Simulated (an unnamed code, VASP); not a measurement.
# Cross-check of Al26WN27 (W_Al) between VASP and the unnamed code, part 2 of 2

Wanted: the spread between two codes on one cell, functional and k mesh. Of the first pair: The structure shown is the start of the unnamed-code relaxation below; VASP solves that cell, so the two are compared at the walk's first step.

VASP 6.6.1 and the unnamed code.

So far: The structure; the unnamed code: relaxation, r2SCAN.

### Step 3. VASP: single point, r2SCAN, start cell, pair 1

Level of this step: r2SCAN, spin-polarised from a ferromagnetic start; plane waves and PAW (Al, N, W) (VASP).

The same cell, functional and mesh now go to VASP, with its own data sets.

Lines of VASP's logs that name or quote its potential files are left out.

Input file INCAR:

```
SYSTEM = Al26WN27
PREC = Accurate
ENCUT = 580
EDIFF = 1E-06
NELM = 200
ISMEAR = 0
SIGMA = 0.01
LREAL = Auto
ALGO = Normal
METAGGA = R2SCAN
LASPH = .TRUE.
NELECT = 220
NBANDS = 152
ISPIN = 2
MAGMOM = -0 0 0 -0 0 0 -0 0 0 0 0 0 0 -0 0 -0 0 0 0 0 0 0 0.01 -0 0.01 0.01 0 -0 0 -0.01 -0 0 -0.01 0 0.07 -0 -0 0 -0.02 0 0.03 -0 -0.01 0.04 -0 -0 0.01 0 0.03 0.04 0.01 0.03 0.01 0.68
LMAXMIX = 4
LORBIT = 11
LWAVE = .FALSE.
LCHARG = .FALSE.
ISIF = 2
ISYM = 0
NUPDOWN = 2
GGA_COMPAT = .FALSE.
LMIXTAU = .TRUE.
NCORE = 2
```

Input file POSCAR:

```
Al26WN27
1.0
    0.0000000000      6.5541898631      6.5541898631
    6.5541898631      0.0000000000      6.5541898631
    6.5541898631      6.5541898631      0.0000000000
Al N W
26 27 1
Direct
    0.9989692090      0.0034469554      0.0033926390
    0.0061585033      0.9995717243      0.3291139020
    0.0010871672      0.0055003747      0.6649641819
    0.0004384981      0.3344028851      0.0045244341
    0.9965020086      0.3391588505      0.3300112669
    0.9952074168      0.3369636135      0.6639787054
    0.9996630400      0.6715360086      0.0012052596
    0.0061518663      0.6668751732      0.3303560845
    0.9979494796      0.6659144137      0.6730429835
    0.3289594969      0.9980267584      0.0004322426
    0.3325462865      0.0033423658      0.3367001180
    0.3386902953      0.0010923547      0.6653799464
    0.3317318456      0.3382698009      0.0019174757
    0.3379042332      0.3273187907      0.3342642715
    0.3277471426      0.3332697169      0.6718397074
    0.3275349120      0.6662583921      0.0014990411
    0.3374924356      0.6604919281      0.3337327032
    0.6699790656      0.9973813697      0.0041323185
    0.6659906245      0.9986990002      0.3291212255
    0.6713350684      0.0002683017      0.6607236883
    0.6689473591      0.3312398703      0.9949771061
    0.6708226481      0.3272921665      0.3354275732
    0.6629722499      0.3369562137      0.6627388115
    0.6654093932      0.6705030815      0.9943188249
    0.6729552534      0.6627639099      0.3316050565
    0.6688786245      0.6700224729      0.6602398756
    0.0840637076      0.0775079011      0.0835625015
    0.0860977500      0.0775435272      0.4156835638
    0.0838298114      0.0846985686      0.7438560069
    0.0890659276      0.4159272247      0.0833189168
    0.0854817318      0.4202100576      0.4173441046
    0.0883044300      0.4178627805      0.7443632397
    0.0788491043      0.7522548329      0.0883543218
    0.0856394172      0.7535950443      0.4170733618
    0.0786142164      0.7551825021      0.7518850694
    0.4109599441      0.0858077828      0.0876218895
    0.4199876808      0.0768657928      0.4186810357
    0.4104182296      0.0873465694      0.7516419425
    0.4126013369      0.4228686623      0.0815860558
    0.4217336632      0.4120389486      0.4187934066
    0.4132673994      0.4226053956      0.7467118137
    0.4153723888      0.7476457964      0.0898651874
    0.4163665620      0.7563178064      0.4138660241
    0.4153807804      0.7565069984      0.7479242442
    0.7559871019      0.0791696626      0.0811268839
    0.7442130304      0.0832297372      0.4215286035
    0.7552425400      0.0824710622      0.7446180385
    0.7453824351      0.4137977472      0.0865194649
    0.7468054179      0.4223435021      0.4179438736
    0.7556922524      0.4176162969      0.7454882452
    0.7540110377      0.7535374475      0.0788157668
    0.7519103204      0.7553069263      0.4134701705
    0.7521699253      0.7492208194      0.7442098264
    0.3350378988      0.6601012620      0.6686660124
```

Input file KPOINTS:

```
Points of the shifted mesh
1
Reciprocal
 0.2500000000  0.2500000000  0.2500000000 1
```

The projector-augmented-wave data sets are Al, N and W (PBE family, release 64).

The run is started by

```console
$ mpirun -np 8 vasp_std
```

Numbers of over 12 decimals in the logs are rounded to 6 here.

What it wrote:

```text
[banner, memory and clock lines left out]
running    8 mpi-ranks, on    1 nodes
[...]
|                                                                             |
|               ----> ADVICE to this user running VASP <----                  |
|                                                                             |
|     You enforced a specific xc type in the INCAR file but a different       |
|     [... a line on the potential file left out ...]
|     I HOPE YOU KNOW WHAT YOU ARE DOING!                                     |
|                                                                             |

 LDA part: xc-table for (None), standard interpolation
 POSCAR, INCAR and KPOINTS ok, starting setup
[...]
entering main loop
       N       E                     dE             d eps       ncg     rms          rms(c)
DAV:   1     0.861045143948E+03    0.86105E+03   -0.11289E+05   608   0.148E+03
DAV:   2    -0.544308462088E+03   -0.14054E+04   -0.13346E+04   744   0.302E+02
DAV:   3    -0.660575494847E+03   -0.11627E+03   -0.11434E+03   736   0.933E+01
DAV:   4    -0.662945898200E+03   -0.23704E+01   -0.23557E+01   720   0.147E+01
DAV:   5    -0.663009966556E+03   -0.64068E-01   -0.63991E-01   752   0.210E+00BRMIX: very serious problems
 the old and the new charge density differ
 old charge density:   219.00000 new  220.00000
    0.633E+01
DAV:   6    -0.559545290019E+03    0.10346E+03   -0.26202E+02   736   0.362E+01    0.243E+01
DAV:   7    -0.539239899114E+03    0.20305E+02   -0.34360E+01   768   0.179E+01    0.254E+01
DAV:   8    -0.540007260013E+03   -0.76736E+00   -0.51080E+00   720   0.626E+00    0.122E+01
DAV:   9    -0.539260783302E+03    0.74648E+00   -0.58678E+00   680   0.680E+00    0.429E+00
[...]
DAV:  60    -0.541099473130E+03   -0.18254E-05   -0.39996E-06   480   0.464E-03    0.293E-02
DAV:  61    -0.541099477400E+03   -0.42695E-05   -0.51168E-05   680   0.144E-02    0.350E-02
DAV:  62    -0.541099476927E+03    0.47333E-06   -0.15736E-06   496   0.356E-03
   1 F= -.54109948E+03 E0= -.54109948E+03  d E =-.631349E-16  mag=     2.0000
```

Parts of OUTCAR (step 3):

```text
  FREE ENERGIE OF THE ION-ELECTRON SYSTEM (eV)
  ---------------------------------------------------
  free  energy   TOTEN  =      -541.0994769265 eV

  energy  without entropy=     -541.0994769265  energy(sigma->0) =     -541.09947693

 magnetization (x)
# of ion       s       p       d       tot
------------------------------------------
    1       -0.000  -0.002   0.000  -0.002
    2        0.000   0.001   0.000   0.001
    3        0.003   0.003   0.000   0.006
    4       -0.001  -0.002   0.000  -0.003
    5        0.001   0.001   0.000   0.001
    6        0.000   0.002   0.000   0.002
    7        0.006   0.002   0.000   0.008
    8       -0.000  -0.000   0.000  -0.000
    9        0.004   0.006   0.000   0.010
   10       -0.000   0.000   0.000   0.000
   11        0.004   0.007   0.000   0.011
   12        0.004   0.005   0.000   0.009
   13        0.007   0.006   0.000   0.012
[...]
--------------------------------------------------
tot          0.081   0.116   1.345   1.542
```

The cell holds one magnetic atom, so no antiferromagnetic order fits into it. The data set W keeps the semicore shell frozen, which is cheaper and a little less accurate.

### Step 4. Comparison

Known differences besides the potentials themselves: VASP starts from the moments at which the unnamed code ended; VASP keeps PBE cores, the unnamed code makes them for the functional; fixed occupations in the unnamed code, narrow Gaussian smearing in VASP; the cutoff is 500 eV in the unnamed code and 580 eV in VASP (PREC = Accurate, projectors in real space). Total energies have different zeros and are not compared.

Forces on 7 of the 54 atoms, those with the largest forces and the largest differences (eV/Å; atoms numbered as in POSCAR):

```csv
atom,"unnamed code x, y, z","VASP x, y, z"
N32,"1.265, -0.118, -1.267","1.274, -0.121, -1.299"
N35,"1.642, -2.303, -2.067","1.766, -2.421, -2.181"
N39,"-0.724, 1.893, -0.217","-0.725, 1.896, -0.216"
N41,"-3.769, 4.135, -4.337","-4.019, 4.411, -4.589"
N43,"-2.264, -1.928, 1.804","-2.386, -2.042, 1.955"
N44,"1.553, 1.978, 1.878","1.660, 2.135, 2.023"
W54,"1.990, 0.204, 2.214","2.133, 0.015, 2.255"
```

The forces differ by 52 meV/Å r.m.s., which is 4.9 % of the r.m.s. force of 1.051 eV/Å (both taken over all components). VASP's last cycles still show a density residual of 4e-03, so its state may not be settled. Moments aren't recorded for both runs of this pair, so they may hold unlike magnetic states. The cell carries a charge of -1 e against a uniform background, so its pressure also hangs on how the neutralising background is counted, and in a defect's cell a gap may be the spacing between its levels.

### Step 5. The unnamed code: relaxation, r2SCAN

This run makes the geometry at which the two programs are then compared.

The structure compared here is the end of the unnamed-code relaxation.

This is the run of step 2 again, met here at its other cell.

### Step 6. VASP: single point, r2SCAN, relaxed atoms in a fixed cell, pair 2

The same cell, functional and mesh now go to VASP, with its own data sets.

INCAR is that of step 3.

Input file POSCAR:

```
Al26WN27
1.0
    0.0000000000      6.5541898600      6.5541898600
    6.5541898600      0.0000000000      6.5541898600
    6.5541898600      6.5541898600      0.0000000000
Al N W
26 27 1
Direct
    0.9991917041      0.0010314902      0.9994636084
    0.9991433912      0.0011422116      0.3326978026
    0.9991777898      0.0010877720      0.6644242569
    0.9993049857      0.3346038777      0.9995968000
    0.9983197527      0.3355950869      0.3314084385
    0.0013269535      0.3334000105      0.6664466094
    0.0092487957      0.6670032008      0.9909221045
    0.9984196333      0.6693069996      0.3312757692
    0.9989208123      0.6695117144      0.6647389802
    0.3340007458      0.9998795886      0.0002685829
    0.3292824246      0.0057292097      0.3300500044
    0.3315970708      0.0061639337      0.6669099156
    0.3286123367      0.3364054493      0.0031159980
    0.3330143896      0.3341868866      0.3334364990
    0.3317439410      0.3291699244      0.6673246862
    0.3285924377      0.6665728249      0.0025691185
    0.3291600897      0.6696731653      0.3301467242
    0.6677136378      0.9992095402      0.9993783277
    0.6666727422      0.0007872746      0.3325042788
    0.6682562900      0.9991712590      0.6669992480
    0.6678981220      0.3329329698      0.0005829336
    0.6667583816      0.3343553928      0.3326611182
    0.6698069390      0.3377082439      0.6632655065
    0.6675718551      0.6678706824      0.9991785383
    0.6629659634      0.6664975091      0.3389045948
    0.6690353827      0.6637021659      0.6630736485
    0.0835725366      0.0846416435      0.0823204666
    0.0812878894      0.0874560566      0.4144944841
    0.0836812920      0.0846272545      0.7490682631
    0.0808733412      0.4164945301      0.0845814673
    0.0830185918      0.4182878465      0.4157783851
    0.0838922084      0.4177933039      0.7491772273
    0.0807543383      0.7533751312      0.0843784951
    0.0814308477      0.7514124678      0.4148816159
    0.0710815852      0.7587717084      0.7459446805
    0.4169738701      0.0851699325      0.0830567003
    0.4154249341      0.0843434183      0.4172664494
    0.4178584762      0.0831814676      0.7500997317
    0.4185391722      0.4155723005      0.0852999179
    0.4155150233      0.4184774854      0.4176024708
    0.4239398614      0.3889453896      0.7597108609
    0.4165923997      0.7497008208      0.0830728124
    0.4109612447      0.7611698440      0.4021549611
    0.4230853528      0.7628083679      0.7587075739
    0.7498463538      0.0843716416      0.0834861489
    0.7489601805      0.0848372949      0.4164706977
    0.7505568131      0.0857465445      0.7488922861
    0.7497538096      0.4175214519      0.0835255560
    0.7519366442      0.4160595681      0.4136554340
    0.7555758552      0.4128974600      0.7532877868
    0.7519087511      0.7492245700      0.0845428366
    0.7521360000      0.7537413342      0.4133751822
    0.7502617753      0.7492482621      0.7489644536
    0.3693540486      0.6475719582      0.6690177806
```

KPOINTS is that of step 3.

The run is started by

```console
$ mpirun -np 8 vasp_std
```

What it wrote:

```text
[banner, memory and clock lines left out]
running    8 mpi-ranks, on    1 nodes
[...]
[... a notice as in an earlier step ...]

 LDA part: xc-table for (None), standard interpolation
 POSCAR, INCAR and KPOINTS ok, starting setup
[...]
entering main loop
       N       E                     dE             d eps       ncg     rms          rms(c)
DAV:   1     0.856763502487E+03    0.85676E+03   -0.11287E+05   608   0.148E+03
DAV:   2    -0.547206931607E+03   -0.14040E+04   -0.13320E+04   744   0.302E+02
DAV:   3    -0.663589839062E+03   -0.11638E+03   -0.11457E+03   736   0.935E+01
DAV:   4    -0.665976151652E+03   -0.23863E+01   -0.23736E+01   720   0.148E+01
DAV:   5    -0.666039577729E+03   -0.63426E-01   -0.63353E-01   760   0.213E+00BRMIX: very serious problems
 the old and the new charge density differ
 old charge density:   219.00000 new  220.00000
    0.551E+01
DAV:   6    -0.561915127570E+03    0.10412E+03   -0.27981E+02   736   0.359E+01    0.223E+01
DAV:   7    -0.542249340981E+03    0.19666E+02   -0.32057E+01   808   0.170E+01    0.207E+01
DAV:   8    -0.544329752741E+03   -0.20804E+01   -0.44271E+00   704   0.623E+00    0.106E+01
DAV:   9    -0.543645231854E+03    0.68452E+00   -0.25185E+00   704   0.453E+00    0.281E+00
[...]
DAV:  17    -0.544408338105E+03   -0.22233E-04   -0.10661E-04   704   0.304E-02    0.196E-02
DAV:  18    -0.544408341188E+03   -0.30834E-05   -0.11459E-05   712   0.132E-02    0.941E-03
DAV:  19    -0.544408341810E+03   -0.62157E-06   -0.70078E-06   696   0.872E-03
   1 F= -.54440834E+03 E0= -.54440834E+03  d E =-.206008E-13  mag=     2.0000
```

Parts of OUTCAR (step 6):

```text
  FREE ENERGIE OF THE ION-ELECTRON SYSTEM (eV)
  ---------------------------------------------------
  free  energy   TOTEN  =      -544.4083418101 eV

  energy  without entropy=     -544.4083418101  energy(sigma->0) =     -544.40834181

 magnetization (x)
# of ion       s       p       d       tot
------------------------------------------
    1       -0.000  -0.001   0.000  -0.001
    2        0.000  -0.000   0.000   0.000
    3        0.002   0.001   0.000   0.002
    4       -0.000  -0.001   0.000  -0.001
    5        0.001   0.001   0.000   0.001
    6        0.002   0.002   0.000   0.004
    7        0.002  -0.002   0.000   0.000
    8        0.000   0.000   0.000   0.001
    9        0.001   0.001   0.000   0.002
   10        0.000  -0.000   0.000   0.000
   11        0.003   0.003   0.000   0.005
   12        0.003   0.004   0.000   0.007
   13        0.003   0.001   0.000   0.004
[...]
--------------------------------------------------
tot          0.090   0.215   1.394   1.699
```

The run ends at a pressure of 5.86 GPa, with forces up to 0.12 eV/Å.

### Step 7. Side by side

What differs besides the data sets and the points named for the pairs above, as far as they apply: site moments are counted in spheres of each program's own size. Total energies have different zeros and are not compared.

Both answers:

```csv
quantity,unnamed code,VASP,difference
"total moment, fixed by the input (μB)",2.00,2.00,0.00
moment on W54 (μB),0.68,1.47,-0.79
moment on N35 (μB),0.07,0.06,0.00
```

The largest component of a force difference here is 74 meV/Å. The cell carries a charge of -1 e against a uniform background, so its pressure also hangs on how the neutralising background is counted, and in a defect's cell a gap may be the spacing between its levels. The total moments and the pattern agree; the site moments differ because the programs count them in spheres of different size.

### Step 8. Summary of results

```yaml
r_m_s_force_difference_single_point_r2scan_start_cell_pair_1: 4.9 % of the r.m.s. force
r_m_s_force_difference_single_point_r2scan_relaxed_atoms_in_a_fixed_cell_pair_2: 17 meV/Å
```

What this shows: The r.m.s. force difference is 4.9 % of the r.m.s. force (single point, r2SCAN, start cell, pair 1), beyond the 3 % picked in this series as the mark of a large difference. The data sets hold unlike numbers of valence electrons (228 in the unnamed code and 220 in VASP), so part of the differences may come from the potentials. What causes the difference of the single point, r2SCAN, start cell, pair 1 pair stays open here. What causes the difference of the single point, r2SCAN, relaxed atoms in a fixed cell, pair 2 pair stays open here. How closely two codes agree says nothing of how well the functional describes the real material.

[Lines on the potential files, build, host, timing and source positions are cut from VASP's logs without a mark.]

[Logs are printed without paths, hosts, clocks, repeated set-up lines and the standing remarks that a program may print on its own settings, such as how far it seeks lower states.]

[Hosts, paths, dates, database ids (printed as entryN), source tags and the programs' standing remarks are cut or masked in the printed files.]

[VASP runs that did not converge can be left out without a line of their own.]
